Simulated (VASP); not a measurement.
# GaS in VASP: single point with PBE

Aim: the single point of GaS with PBE.

Program: VASP 6.6.1. These are calculated values, not measurements. Logs are shortened: lines on timing, memory, paths and dates and some standing lists are left out, and cuts for length are marked.

## 1. The cell of the first run

The cell holds a slab with vacuum, 12 atoms: a = 3.593 Å, b = 3.593 Å, c = 63.400 Å, α = 90.00°, β = 90.00°, γ = 120.00°.

## 2. Single point, PBE

INCAR

```
SYSTEM = GaS
  PREC = Accurate
  ENCUT = 520
  EDIFF = 1E-6
  ISMEAR = 0
  SIGMA = 0.01
  LREAL = .FALSE.
  LASPH = .TRUE.
  NELM = 80
  ALGO = Normal
  ISIF = 2
  LWAVE = .FALSE.
  LCHARG = .TRUE.
  LDIPOL = .TRUE.
  IDIPOL = 3
  DIPOL = 0.5 0.5 0.500
  GGA = PE
  LELF = .TRUE.
  LVHAR = .TRUE.
  LVACPOTAV = .TRUE.
  NBANDS = 69
  LUSENCCL = .FALSE.
```

KPOINTS

```
Automatic mesh
0
G
  6 6 1
  0 0 0
```

POSCAR

```
GaS
1.0
    3.5928531271      0.0000000000      0.0000000000
   -1.7964265635      3.1115020801      0.0000000000
    0.0000000000      0.0000000000     63.4000000000
Ga S
6 6
Direct
    0.3333333333      0.6666666667      0.3974337625
    0.3333333333      0.6666666667      0.3587999291
    0.6666666667      0.3333333333      0.5193081373
    0.6666666667      0.3333333333      0.4806918627
    0.3333333333      0.6666666667      0.6412000709
    0.3333333333      0.6666666667      0.6025662375
    0.6666666667      0.3333333333      0.4145756687
    0.6666666667      0.3333333333      0.3415912293
    0.3333333333      0.6666666667      0.5364400293
    0.3333333333      0.6666666667      0.4635599707
    0.6666666667      0.3333333333      0.6584087707
    0.6666666667      0.3333333333      0.5854243313
```

Potentials or basis: VASP PAW PBE potentials, release 64 (Ga_d, S).

Launch:

```bash
> cat potpaw_PBE.64/Ga_d/POTCAR potpaw_PBE.64/S/POTCAR > POTCAR
> mpirun -np 1 vasp_std > vasp.out
```

OUTCAR:

```text
SYSTEM = GaS
   PREC = Accurate
   ENCUT = 520
   EDIFF = 1E-6
   ISMEAR = 0
   LREAL = .FALSE.
   LASPH = .TRUE.
   NELM = 80
   ISIF = 2
   GGA = PE

 ion  position               nearest neighbor table
   1  0.333  0.667  0.397-   7 2.34   7 2.34   7 2.34   2 2.45
   2  0.333  0.667  0.359-   8 2.34   8 2.34   8 2.34   1 2.45
   3  0.667  0.333  0.519-   9 2.34   9 2.34   9 2.34   4 2.45
   4  0.667  0.333  0.481-  10 2.34  10 2.34  10 2.34   3 2.45
   5  0.333  0.667  0.641-  11 2.34  11 2.34  11 2.34   6 2.45
   6  0.333  0.667  0.603-  12 2.34  12 2.34  12 2.34   5 2.45
   7  0.667  0.333  0.415-   1 2.34   1 2.34   1 2.34
   8  0.667  0.333  0.342-   2 2.34   2 2.34   2 2.34
   9  0.333  0.667  0.536-   3 2.34   3 2.34   3 2.34
  10  0.333  0.667  0.464-   4 2.34   4 2.34   4 2.34
  11  0.667  0.333  0.658-   5 2.34   5 2.34   5 2.34
  12  0.667  0.333  0.585-   6 2.34   6 2.34   6 2.34

  LATTYP: Found a hexagonal cell.
 ALAT       =     3.5928531271
 C/A-ratio  =    17.6461429836

  Lattice vectors:

 A1 = (   3.5928531271,   0.0000000000,   0.0000000000)
 A2 = (  -1.7964265635,   3.1115020801,   0.0000000000)
 A3 = (   0.0000000000,   0.0000000000,  63.4000000000)

Analysis of symmetry for initial positions (statically):
=====================================================================
 Subroutine PRICEL returns:
 Original cell was already a primitive cell.

 Routine SETGRP: Setting up the symmetry group for a
 hexagonal supercell.

 Subroutine GETGRP returns: Found 12 space group operations
 (whereof 12 operations were pure point group operations)
 out of a pool of 24 trial point group operations.

The static configuration has the point symmetry D_3h.

Analysis of symmetry for dynamics (positions and initial velocities):
=====================================================================
 Subroutine PRICEL returns:
 Original cell was already a primitive cell.

 Routine SETGRP: Setting up the symmetry group for a
 hexagonal supercell.

 Subroutine GETGRP returns: Found 12 space group operations
 (whereof 12 operations were pure point group operations)
 out of a pool of 24 trial point group operations.

The dynamic configuration has the point symmetry D_3h.

 Subroutine INISYM returns: Found 12 space group operations
 (whereof 12 operations are pure point group operations),
 and found     1 'primitive' translations

----------------------------------------------------------------------------------------

                                     Primitive cell

  volume of cell :     708.7594

  direct lattice vectors                    reciprocal lattice vectors
     3.592853127  0.000000000  0.000000000     0.278330331  0.160694092 -0.000000000
    -1.796426564  3.111502080  0.000000000     0.000000000  0.321388183  0.000000000
     0.000000000  0.000000000 63.400000000     0.000000000 -0.000000000  0.015772871

  length of vectors
     3.592853127  3.592853127 63.400000000     0.321388183  0.321388183  0.015772871

  position of ions in fractional coordinates (direct lattice)
     0.333333333  0.666666667  0.397433763
     0.333333333  0.666666667  0.358799929
     0.666666667  0.333333333  0.519308137
     0.666666667  0.333333333  0.480691863
     0.333333333  0.666666667  0.641200071
     0.333333333  0.666666667  0.602566237
     0.666666667  0.333333333  0.414575669
     0.666666667  0.333333333  0.341591229
     0.333333333  0.666666667  0.536440029
     0.333333333  0.666666667  0.463559971
     0.666666667  0.333333333  0.658408771
     0.666666667  0.333333333  0.585424331

  ion indices of the primitive-cell ions
   primitive index   ion index
                 1           1
                 2           2
                 3           3
                 4           4
                 5           5
                 6           6
                 7           7
                 8           8
                 9           9
                10          10
                11          11
                12          12

----------------------------------------------------------------------------------------

 KPOINTS: Automatic mesh

Automatic generation of k-mesh.
 Grid dimensions read from file:
 generate k-points for:    6    6    1

 Generating k-lattice:

  Cartesian coordinates                     Fractional coordinates (reciprocal lattice)
     0.046388388  0.026782349 -0.000000000     0.166666667  0.000000000  0.000000000
     0.000000000  0.053564697  0.000000000     0.000000000  0.166666667  0.000000000
     0.000000000 -0.000000000  0.015772871     0.000000000  0.000000000  1.000000000

  Length of vectors
     0.053564697  0.053564697  0.015772871

  Shift w.r.t. Gamma in fractional coordinates (k-lattice)
     0.000000000  0.000000000  0.000000000

 Subroutine IBZKPT returns following result:
 ===========================================

 Found      7 irreducible k-points:

 Following reciprocal coordinates:
            Coordinates               Weight
  0.000000  0.000000  0.000000      1.000000
  0.166667  0.000000  0.000000      6.000000
  0.333333  0.000000  0.000000      6.000000
  0.500000  0.000000  0.000000      3.000000
  0.166667  0.166667  0.000000      6.000000
  0.333333  0.166667  0.000000     12.000000
  0.333333  0.333333  0.000000      2.000000
   k-points           NKPTS =      7   k-points in BZ     NKDIM =      7   number of bands    NBANDS=     69
   number of dos      NEDOS =    301   number of ions     NIONS =     12
   total plane-waves  NPLWV = 376320
   dimension x,y,z NGX =    28 NGY =   28 NGZ =  480
   dimension x,y,z NGXF=    56 NGYF=   56 NGZF=  960
   ions per type =               6   6
   NGX,Y,Z   is equivalent  to a cutoff of  12.96, 12.96, 12.59 a.u.
   NGXF,Y,Z  is equivalent  to a cutoff of  25.91, 25.91, 25.17 a.u.
 SYSTEM =  GaS
   PREC   = accura    normal or accurate (medium, high low for compatibility)
   ISTART =      0    job   : 0-new  1-cont  2-samecut
   ICHARG =      2    charge: 1-file 2-atom 10-const
   ISPIN  =      1    spin polarized calculation?
   LNONCOLLINEAR =      F non collinear calculations
   LSORBIT =      F    spin-orbit coupling
   LASPH  =      T    aspherical Exc in radial PAW
   ENCUT  =  520.0 eV  38.22 Ry    6.18 a.u.   6.68  6.68117.88*2*pi/ulx,y,z
   NELM   =     80;   NELMIN=  2; NELMDL= -5     # of ELM steps
   EDIFF  = 0.1E-05   stopping-criterion for ELM
   LREAL  =      F    real-space projection
   EDIFFG = 0.1E-04   stopping-criterion for IOM
   NSW    =      0    number of steps for IOM
   IBRION =     -1    ionic relax: 0-MD 1-quasi-New 2-CG
   NFREE  =      0    steps in history (QN), initial steepest desc. (CG)
   ISIF   =      2    stress and relaxation
   ISYM   =      2    0-nonsym 1-usesym 2-fastsym
   POTIM  = 0.5000    time-step for ionic-motion
   TEBEG  =    0.0;   TEEND  =   0.0 temperature during run
   PSTRESS=    0.0 pullay stress
   NELECT =     114.0000    total number of electrons
   NUPDOWN=      -1.0000    fix difference up-down
   EMIN   =  10.00;   EMAX   =-10.00  energy-range for DOS
   EFERMI =   0.00;   METHOD = LEGACY
   ISMEAR =     0;   SIGMA  =   0.01  broadening in eV -4-tet -1-fermi 0-gaus
   EFERMI_NEDOS =   21; number of points for ismear=-14 and -15
   IALGO  =     38    algorithm
   IMIX   =      4    mixing-type and parameters
     AMIX     =   0.40;   BMIX     =  1.00
     AMIX_MAG =   1.60;   BMIX_MAG =  1.00
  volume/ion in A,a.u.               =      59.06       398.58
  Fermi-wavevector in a.u.,A,eV,Ry     =   0.890315  1.682451 10.784796  0.792660
  Thomas-Fermi vector in A             =   2.011989
   LORBIT       =      0    0 simple, 1 ext, 2 COOP (PROOUT), +10 PAW based schemes
   GGA     = PE    functional components
   LHFCALC =     F    Hartree Fock is set to
   AEXX    =    0.0000 exact exchange contribution
   IVDW    =     0    specifies the selected vdW correction
   LEPSILON=     F    determine dielectric tensor
   LRPA    =     F    only Hartree local field effects (RPA)
 non-spin polarized calculation
 Gauss-broadening in eV      SIGMA  =   0.01
  energy-cutoff  :      520.00
  volume of cell :      708.76
 maximum number of plane-waves:     19231
 NGX is ok and might be reduce to    28
   NGX = 13   NGY = 13   NGZ =235

 number of electron     114.0000066 magnetization

 dipolmoment           0.000000      0.000000      0.000000 electrons x Angstroem

 Free energy of the ion-electron system (eV)
  ---------------------------------------------------
  ext. energy  EPLUGINS =         0.00000000
  ---------------------------------------------------
  free energy    TOTEN  =       -49.84612272 eV

  energy without entropy =      -49.84612272  energy(sigma->0) =      -49.84612272

 E-fermi :  -2.2256     XC(G=0):  -3.6451

 val. band max:       -2.3238829859   @ k =   0.0000   0.0000   0.0000
 cond. band min:      -0.4339877468   @ k =   0.5000   0.0000   0.0000
 fundamental gap:      1.8898952391
 Fermi energy:        -2.2255632099

 k-point     1 :       0.0000    0.0000    0.0000
  band No.  band energies     occupation
      1     -17.0529      2.00000
      2     -17.0383      2.00000
      3     -17.0382      2.00000
      4     -16.9233      2.00000
      5     -16.9233      2.00000
      6     -16.9113      2.00000
[... 61 lines left out ...]
     68       2.6303      0.00000
     69       2.6303      0.00000
[... 430 lines left out ...]
     68       3.0157      0.00000
     69       3.4665      0.00000

------------------------ aborting loop because EDIFF is reached ----------------------------------------

 vacuum level on the upper side and lower side of the slab       (xc-potential included)        -0.127        -0.127

  FORCE on cell =-STRESS in cart. coord.  units (eV):
  Direction    XX          YY          ZZ          XY          YZ          ZX
  --------------------------------------------------------------------------------------
  -------------------------------------------------------------------------------------
  Total        3.0630858      3.0630858      2.9587421      0.0000000      0.0000000      0.0000000
  in kB        6.9242212      6.9242212      6.6883483      0.0000000      0.0000000      0.0000000
  external PRESSURE =       6.8455969 kB  Pullay stress =       0.0000000 kB

 VOLUME and BASIS-vectors are now :
 -----------------------------------------------------------------------------
  energy-cutoff  :      520.00
  volume of cell :      708.76
      direct lattice vectors                 reciprocal lattice vectors
     3.592853127  0.000000000  0.000000000     0.278330331  0.160694092 -0.000000000
    -1.796426564  3.111502080  0.000000000     0.000000000  0.321388183  0.000000000
     0.000000000  0.000000000 63.400000000     0.000000000 -0.000000000  0.015772871

 POSITION                                       TOTAL-FORCE (eV/Angst)
 -----------------------------------------------------------------------------------
     -0.00000      2.07433     25.19730         0.000000     -0.000000     -0.009084
     -0.00000      2.07433     22.74792        -0.000000     -0.000000     -0.056118
      1.79643      1.03717     32.92414         0.000000     -0.000000     -0.000731
      1.79643      1.03717     30.47586        -0.000000     -0.000000      0.000731
     -0.00000      2.07433     40.65208        -0.000000      0.000000      0.056118
     -0.00000      2.07433     38.20270         0.000000     -0.000000      0.009084
      1.79643      1.03717     26.28410         0.000000     -0.000000      0.000283
      1.79643      1.03717     21.65688         0.000000      0.000000     -0.092874
     -0.00000      2.07433     34.01030         0.000000     -0.000000      0.005889
     -0.00000      2.07433     29.38970         0.000000     -0.000000     -0.005889
      1.79643      1.03717     41.74312         0.000000      0.000000      0.092874
      1.79643      1.03717     37.11590         0.000000     -0.000000     -0.000283
 -----------------------------------------------------------------------------------
    total drift:                                0.000007     -0.000004      0.000000

  FREE ENERGIE OF THE ION-ELECTRON SYSTEM (eV)
  ---------------------------------------------------
  free  energy   TOTEN  =       -49.8461227152 eV

  energy  without entropy=      -49.8461227152  energy(sigma->0) =      -49.84612272

 vacuum level on the upper side and lower side of the slab         3.465         3.465
```

It took 2.3 min on 1 × NVIDIA H100 80GB with 1 thread of AMD EPYC 7R13 (Zen 3), shared host; peak memory 1.8 GiB.

What came out:

```
Free energy                            : -49.8461 eV
Largest force                          : 0.093 eV/Å
Band gap on the k mesh                 : 1.89 eV (least direct gap 1.99 eV)
Ionisation potential of the upper face : 5.79 eV
```

Forces in eV/Å, atoms in the order of the input:
```
Ga   0.000  0.000 -0.009
Ga   0.000  0.000 -0.056
Ga   0.000  0.000 -0.001
Ga   0.000  0.000  0.001
Ga   0.000  0.000  0.056
Ga   0.000  0.000  0.009
S    0.000  0.000  0.000
S    0.000  0.000 -0.093
S    0.000  0.000  0.006
S    0.000  0.000 -0.006
S    0.000  0.000  0.093
S    0.000  0.000  0.000
```

Levels at points of the mesh, in eV from the valence-band top:
| k point | band 54 | band 55 | band 56 | band 57 | band 58 | band 59 | band 60 | band 61 |
| --- | --- | --- | --- | --- | --- | --- | --- | --- |
| (0.00, 0.00, 0.00) | -1.18 | -0.99 | -0.52 | 0.00 | 1.99 | 2.25 | 2.49 | 3.10 |
| (0.50, 0.00, 0.00) | -2.16 | -1.87 | -1.67 | -1.49 | 1.89 | 2.01 | 2.13 | 2.21 |
